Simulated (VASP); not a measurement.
## InS monolayer and its bilayer

What are the lattice, gap and band positions of InS monolayer, and what does a second sheet change?

Main program and level: VASP 6.6.1; optB86b-vdW; plane waves and PAW (In, S), in the first sound run; inputs show where later runs differ.

**1. The structure**

The cell holds 4 atoms: 2 In and 2 S. Its edges and angles: a = 3.920 Å, b = 3.920 Å, c = 22.000 Å, α = 90.0°, β = 90.0°, γ = 120.0°. Vacuum lies along c.

Structure file:

```
In S
1.0
     3.92000    0.00000    0.00000
    -1.96000    3.39482    0.00000
     0.00000    0.00000   22.00000
In S
2 2
Direct
  0.33333 0.66667 0.43568
  0.33333 0.66667 0.56432
  0.66667 0.33333 0.38227
  0.66667 0.33333 0.61773
```

**2. Relaxing the monolayer**

The sheet's cell relaxes in its plane with the atoms, while the vacuum is kept.

Input file INCAR:

```
SYSTEM = InS
PREC = Normal
ENCUT = 350
EDIFF = 1E-06
NELM = 120
ISMEAR = 0
SIGMA = 0.03
LREAL = .FALSE.
ALGO = Normal
GGA = MK
AGGAC = 0
LUSE_VDW = .TRUE.
PARAM1 = 0.1234
PARAM2 = 1
LASPH = .TRUE.
NBANDS = 15
LORBIT = 11
LWAVE = .FALSE.
LCHARG = .FALSE.
KPAR = 4
IBRION = 2
NSW = 50
ISIF = 3
EDIFFG = -0.015
POTIM = 0.4
IDIPOL = 3
LDIPOL = .TRUE.
DIPOL = 0.5 0.5 0.5
LATTICE_CONSTRAINTS = .TRUE. .TRUE. .FALSE.
```

Input file POSCAR:

```
InS
1.0
    3.9200000000      0.0000000000      0.0000000000
   -1.9600000000      3.3948195828      0.0000000000
    0.0000000000      0.0000000000     22.0000000000
In S
2 2
Direct
    0.3333333333      0.6666666667      0.4356818182
    0.3333333333      0.6666666667      0.5643181818
    0.6666666667      0.3333333333      0.3822727273
    0.6666666667      0.3333333333      0.6177272727
```

Input file KPOINTS:

```
Automatic mesh
0
Gamma
9 9 1
0 0 0
```

Potentials, in the order of the species: In and S (PBE family, release 64).

The run is started by

```sh
> mpirun -np 4 vasp_std
```

What it wrote:

```text
[banner, memory and clock lines left out]
running    4 mpi-ranks, on    1 nodes
 distrk:  each k-point on    1 cores,    4 groups
 distr:  one band on    1 cores,    1 groups

 POSCAR found type information on POSCAR InS
 POSCAR found :  2 types and       4 ions
|                                                                             |
|               ----> ADVICE to this user running VASP <----                  |
|                                                                             |
|     You have switched on vdW-DFT.                                           |
|     This routine was written and supplied by Jiri Klimes. We recommend      |
|     that you carefully read and cite the following publications:            |
|       J. Klimes, D.R. Bowler, A. Michelides                                 |
|          J. Phys.: Cond Matt. 22 022201 (2010)                              |
|       J. Klimes, D.R. Bowler, A. Michelides                                 |
|          Phys. Rev. B. 83, 195131 (2011)                                    |
|     and references therein.                                                 |
|                                                                             |

|                                                                             |
|               ----> ADVICE to this user running VASP <----                  |
|                                                                             |
|     You enforced a specific xc type in the INCAR file but a different       |
|     [... a line on the potential file left out ...]
|     I HOPE YOU KNOW WHAT YOU ARE DOING!                                     |
|                                                                             |

 LDA part: xc-table for (Slater+PW92), standard interpolation
 POSCAR, INCAR and KPOINTS ok, starting setup
 FFT: planning ... GRIDC
 FFT: planning ... GRID_SOFT
 FFT: planning ... GRID
 WAVECAR not read
 entering main loop
       N       E                     dE             d eps       ncg     rms          rms(c)
DAV:   1     0.113056620520E+03    0.11306E+03   -0.45115E+03   360   0.614E+02
DAV:   2     0.711981583954E+01   -0.10594E+03   -0.99987E+02   536   0.134E+02
DAV:   3    -0.922607519410E+01   -0.16346E+02   -0.16160E+02   500   0.602E+01
DAV:   4    -0.970032026480E+01   -0.47425E+00   -0.47351E+00   474   0.129E+01
DAV:   5    -0.971205318392E+01   -0.11733E-01   -0.11729E-01   508   0.199E+00    0.849E+00
DAV:   6    -0.891712071195E+01    0.79493E+00   -0.14904E+00   472   0.628E+00    0.572E+00
DAV:   7    -0.887325851941E+01    0.43862E-01   -0.47728E-01   444   0.309E+00    0.201E+00
DAV:   8    -0.886361552462E+01    0.96430E-02   -0.50205E-02   493   0.124E+00    0.493E-01
DAV:   9    -0.886328030795E+01    0.33522E-03   -0.84183E-03   409   0.588E-01    0.199E-01
DAV:  10    -0.886345895795E+01   -0.17865E-03   -0.79091E-04   508   0.151E-01    0.126E-01
DAV:  11    -0.886353574124E+01   -0.76783E-04   -0.18002E-04   374   0.769E-02    0.443E-02
DAV:  12    -0.886354234434E+01   -0.66031E-05   -0.42670E-05   514   0.372E-02    0.252E-02
DAV:  13    -0.886354396055E+01   -0.16162E-05   -0.42619E-06   458   0.121E-02    0.175E-02
DAV:  14    -0.886355047792E+01   -0.65174E-05   -0.48342E-06   381   0.141E-02    0.119E-02
DAV:  15    -0.886356367345E+01   -0.13196E-04   -0.48897E-06   416   0.116E-02    0.542E-03
DAV:  16    -0.886359009048E+01   -0.26417E-04   -0.36092E-06   412   0.864E-03    0.719E-03
DAV:  17    -0.886362304596E+01   -0.32955E-04   -0.24169E-06   405   0.588E-03    0.847E-03
DAV:  18    -0.886363310755E+01   -0.10062E-04   -0.45697E-07   320   0.302E-03    0.506E-03
DAV:  19    -0.886363704289E+01   -0.39353E-05   -0.32183E-07   306   0.223E-03    0.225E-03
DAV:  20    -0.886363908973E+01   -0.20468E-05   -0.18874E-07   341   0.153E-03    0.657E-04
DAV:  21    -0.886364021817E+01   -0.11284E-05   -0.12469E-07   327   0.113E-03    0.506E-04
DAV:  22    -0.886364058986E+01   -0.37169E-06   -0.61882E-08   355   0.798E-04
   1 F= -.88636406E+01 E0= -.88636406E+01  d E =-.886364E+01
 curvature:   0.00 expect dE= 0.000E+00 dE for cont linesearch  0.000E+00
 trial: gam= 0.00000 g(F)=  0.109E-01 g(S)=  0.175E-04 ort = 0.000E+00 (trialstep = 0.100E+01)
 search vector abs. value=  0.109E-01
 bond charge predicted
       N       E                     dE             d eps       ncg     rms          rms(c)
DAV:   1    -0.886970638131E+01   -0.60662E-02   -0.14978E-01   395   0.202E+00    0.219E-01
DAV:   2    -0.887020158910E+01   -0.49521E-03   -0.98915E-03   465   0.606E-01    0.835E-02
DAV:   3    -0.887011763012E+01    0.83959E-04   -0.19126E-04   488   0.946E-02    0.633E-02
DAV:   4    -0.887005567130E+01    0.61959E-04   -0.18086E-04   451   0.762E-02    0.149E-02
DAV:   5    -0.887006121925E+01   -0.55479E-05   -0.29337E-05   430   0.315E-02    0.203E-02
DAV:   6    -0.887006363608E+01   -0.24168E-05   -0.14059E-06   376   0.731E-03    0.170E-02
DAV:   7    -0.887007407015E+01   -0.10434E-04   -0.30999E-06   409   0.961E-03    0.426E-03
DAV:   8    -0.887007720156E+01   -0.31314E-05   -0.39859E-07   327   0.413E-03    0.120E-03
DAV:   9    -0.887008137779E+01   -0.41762E-05   -0.15040E-07   355   0.185E-03    0.465E-04
DAV:  10    -0.887008975927E+01   -0.83815E-05   -0.66211E-07   320   0.272E-03    0.365E-04
DAV:  11    -0.887009161883E+01   -0.18596E-05   -0.11235E-07   376   0.114E-03    0.374E-04
DAV:  12    -0.887009457831E+01   -0.29595E-05   -0.25010E-07   313   0.168E-03    0.221E-04
DAV:  13    -0.887009519687E+01   -0.61856E-06   -0.65541E-08   383   0.803E-04
   2 F= -.88700952E+01 E0= -.88700952E+01  d E =-.645461E-02
[... from here on, the cycles between the ionic steps are left out ...]
   3 F= -.88703167E+01 E0= -.88703167E+01  d E =-.667608E-02
   4 F= -.88728580E+01 E0= -.88728580E+01  d E =-.254137E-02
   5 F= -.88731120E+01 E0= -.88731120E+01  d E =-.279537E-02
   6 F= -.88731132E+01 E0= -.88731132E+01  d E =-.279652E-02
   7 F= -.88733180E+01 E0= -.88733180E+01  d E =-.204836E-03
   8 F= -.88737160E+01 E0= -.88737160E+01  d E =-.602783E-03
   9 F= -.88735601E+01 E0= -.88735601E+01  d E =-.446927E-03
  10 F= -.88738050E+01 E0= -.88738050E+01  d E =-.691806E-03
 curvature:  -1.36 expect dE=-0.344E-03 dE for cont linesearch -0.634E-07
 trial: gam= 1.23672 g(F)=  0.156E-03 g(S)=  0.972E-04 ort = 0.309E-05 (trialstep = 0.831E+00)
 search vector abs. value=  0.573E-03
 bond charge predicted
       N       E                     dE             d eps       ncg     rms          rms(c)
DAV:   1    -0.887386384639E+01   -0.58985E-04   -0.15983E-02   360   0.660E-01    0.713E-02
DAV:   2    -0.887391177154E+01   -0.47925E-04   -0.91134E-04   423   0.189E-01    0.261E-02
DAV:   3    -0.887390680022E+01    0.49713E-05   -0.40867E-05   511   0.372E-02    0.162E-02
DAV:   4    -0.887390405767E+01    0.27425E-05   -0.35770E-06   430   0.111E-02    0.749E-03
DAV:   5    -0.887390246975E+01    0.15879E-05   -0.15438E-06   369   0.733E-03    0.137E-03
DAV:   6    -0.887390269284E+01   -0.22308E-06   -0.33010E-07   334   0.399E-03
  11 F= -.88739027E+01 E0= -.88739027E+01  d E =-.976955E-04
 trial-energy change:   -0.000098  1 .order   -0.000108   -0.000214   -0.000003
 step:   0.8485(harm=  0.8430)  dis= 0.00271  next Energy=    -8.873903 (dE=-0.977E-04)
 reached required accuracy - stopping structural energy minimisation
```

Run time: 6.7 min. Hardware: 4 MPI ranks of Intel Xeon Platinum 8259CL at 2.50GHz (Skylake/Cascade Lake), shared host; peak memory 1.6 GiB.

Lines that name or quote the potential files are left out of all logs, and their timing lines are given in words.

OUTCAR, selected parts (step 2):

```text
ion  position               nearest neighbor table
   1  0.333  0.667  0.436-   3 2.55   3 2.55   3 2.55   2 2.83
   2  0.333  0.667  0.564-   4 2.55   4 2.55   4 2.55   1 2.83
   3  0.667  0.333  0.382-   1 2.55   1 2.55   1 2.55
   4  0.667  0.333  0.618-   2 2.55   2 2.55   2 2.55

  LATTYP: Found a hexagonal cell.
 ALAT       =     3.9200000000
 C/A-ratio  =     5.6122448980

 Subroutine GETGRP returns: Found 12 space group operations
 (whereof 12 operations were pure point group operations)

The static configuration has the point symmetry D_3h.

 Found     12 irreducible k-points:

   k-points           NKPTS =     12   k-points in BZ     NKDIM =     12   number of bands    NBANDS=     15

   dimension x,y,z NGX =    18 NGY =   18 NGZ =  108
   dimension x,y,z NGXF=    36 NGYF=   36 NGZF=  216

   ENCUT  =  350.0 eV  25.72 Ry    5.07 a.u.   5.98  5.98 33.56*2*pi/ulx,y,z

   NELECT =      18.0000    total number of electrons

 k-points in reciprocal lattice and weights: Automatic mesh
   0.00000000  0.00000000  0.00000000       0.012
   0.11111111 -0.00000000  0.00000000       0.074
   0.22222222  0.00000000  0.00000000       0.074
   0.33333333 -0.00000000  0.00000000       0.074
   0.44444444  0.00000000  0.00000000       0.074
   0.11111111  0.11111111  0.00000000       0.074
   0.22222222  0.11111111  0.00000000       0.148
   0.33333333  0.11111111  0.00000000       0.148
   0.44444444  0.11111111  0.00000000       0.074
   0.22222222  0.22222222  0.00000000       0.074
   0.33333333  0.22222222  0.00000000       0.148
   0.33333333  0.33333333  0.00000000       0.025

 dipolmoment           0.000000      0.000000     -0.000000 electrons x Angstroem

 average (electrostatic) potential at core
       1 -44.8554       2 -44.8554       3 -93.6807       4 -93.6807

 E-fermi :  -3.0837

 k-point     1 :       0.0000    0.0000    0.0000
  band No.  band energies     occupation
    ...
      5      -3.9014      2.00000
      6      -3.9013      2.00000
      7      -3.8432      2.00000
      8      -3.8432      2.00000
      9      -3.3542      2.00000
     10      -1.4388      0.00000
     11       0.0532      0.00000
     12       2.3605      0.00000
     13       2.3605      0.00000
     14       2.3669      0.00000
    ...

 k-point     2 :       0.1111   -0.0000    0.0000
  band No.  band energies     occupation
    ...
      5      -4.4819      2.00000
      6      -4.3844      2.00000
      7      -4.0346      2.00000
      8      -3.9621      2.00000
      9      -3.2896      2.00000
     10      -0.9553      0.00000
     11       0.5804      0.00000
     12       1.6645      0.00000
     13       2.4472      0.00000
     14       2.5103      0.00000
    ...

 k-point     3 :       0.2222    0.0000    0.0000
  band No.  band energies     occupation
    ...
      5      -5.4274      2.00000
      6      -4.9796      2.00000
      7      -4.3435      2.00000
      8      -4.2397      2.00000
      9      -3.2820      2.00000
     10      -0.3764      0.00000
     11       0.2620      0.00000
     12       1.7974      0.00000
     13       2.0715      0.00000
     14       2.5463      0.00000
    ...

Total vdW correction in eV:      4.5845051

  Total       -0.0161609     -0.0161609     -0.0198387     -0.0000000      0.0000000      0.0000000
  in kB       -0.0896484     -0.0896484     -0.1100502     -0.0000000      0.0000000      0.0000000
  external PRESSURE =      -0.0964490 kB  Pullay stress =       0.0000000 kB

  energy-cutoff  :      350.00
  volume of cell :      288.82
      direct lattice vectors                 reciprocal lattice vectors
     3.893501442 -0.000000000  0.000000000     0.256838225  0.148285618  0.000000000
    -1.946750721  3.371871158  0.000000000     0.000000000  0.296571237  0.000000000
     0.000000000  0.000000000 22.000000000     0.000000000  0.000000000  0.045454545

 POSITION                                       TOTAL-FORCE (eV/Angst)
 -----------------------------------------------------------------------------------
     -0.00000      2.24791      9.59910         0.000000     -0.000000      0.007305
     -0.00000      2.24791     12.40090         0.000000     -0.000000     -0.007305
      1.94675      1.12396      8.38182        -0.000000      0.000000     -0.003009
      1.94675      1.12396     13.61818         0.000000      0.000000      0.003009
 -----------------------------------------------------------------------------------
    total drift:                                0.000008     -0.000004      0.000000

  FREE ENERGIE OF THE ION-ELECTRON SYSTEM (eV)
  ---------------------------------------------------
  free  energy   TOTEN  =        -8.8739026928 eV

  energy  without entropy=       -8.8739026928  energy(sigma->0) =       -8.87390269

Total vdW correction in eV:      4.5845091

 reached required accuracy - stopping structural energy minimisation

 vacuum level on the upper side and lower side of the slab         2.863         2.863

 total charge
# of ion       s       p       d       tot
------------------------------------------
    1        1.193   1.278   0.203   2.674
    2        1.193   1.278   0.203   2.674
    3        1.357   2.332   0.000   3.689
    4        1.357   2.332   0.000   3.689
--------------------------------------------------
tot          5.100   7.221   0.406  12.727

[... 3 further parts left out ...]
```

The gap is read on the k-mesh alone, so it is an upper bound where the band edges lie off the mesh. The PAW data sets were made with PBE, which is usual practice but a small mismatch for other functionals. The data set In keeps the semicore shell frozen, which is cheaper and a little less accurate. The run keeps the 12 symmetry operations of its start, so it cannot find a distortion of lower symmetry.

Relaxation path:

```tsv
step	energy less that of the first step (eV)	largest force (eV/Å)	pressure (GPa)	volume (Å³)
1	0.0000	0.3209	0.03	292.77
2	-0.0065	0.0616	-0.12	292.94
3	-0.0067	0.0133	-0.15	292.98
4	-0.0092	0.0309	-0.01	290.46
5	-0.0095	0.0386	0.05	289.41
6	-0.0095	0.0389	0.05	289.34
7	-0.0097	0.0372	0.05	289.22
8	-0.0101	0.0318	0.04	288.87
9	-0.0099	0.0717	0.02	288.16
10	-0.0102	0.0332	0.03	288.60
11	-0.0103	0.0073	-0.01	288.82
```

```tsv
cell as run	before	after	change
a (Å)	3.920	3.894	-0.7 %
b (Å)	3.920	3.894	-0.7 %
```

The atoms that moved most (Å, along periodic axes as changes of fractional coordinates times the final cell, across vacuum about the mean position):

```tsv
atom	dx	dy	dz	length
S4	0.000	0.000	0.028	0.028
S3	0.000	0.000	-0.028	0.028
In2	0.000	0.000	-0.014	0.014
In1	0.000	0.000	0.014	0.014
```

Final coordinates:

```
In S
1.0
     3.89350    0.00000    0.00000
    -1.94675    3.37187    0.00000
     0.00000    0.00000   22.00000
In S
2 2
Direct
  0.33333 0.66667 0.43632
  0.33333 0.66667 0.56368
  0.66667 0.33333 0.38099
  0.66667 0.33333 0.61901
```

Numbers from this step:

| Property | Result |
| --- | --- |
| electronic cycles | 83 |
| electrons | 18 |
| free energy (TOTEN) | -8.874 eV |
| Fermi energy | -3.084 eV |
| metallic | no |
| dipole moment | 0, 0, 0 e·Å |
| gap on the k-mesh | 1.825 eV |
| least direct gap on the k-mesh | 1.915 eV |

The run ended after 11 ionic steps, 0.010 eV below its first step, once forces and stress met EDIFFG = -0.015.

[end of part 1 of 6]

[Lines on the potential files, build, host, timing and source positions are cut from VASP's logs without a mark.]

[Logs are printed without paths, hosts, clocks, repeated set-up lines and the standing remarks that a program may print on its own settings, such as how far it seeks lower states.]

[Hosts, paths, dates, database ids (printed as entryN), source tags and the programs' standing remarks are cut or masked in the printed files.]

[Runs that stopped without an error message from VASP are left out.]

[In band tables of VASP the shares of atoms and orbitals are scaled to a sum of 1 inside the atoms' spheres.]
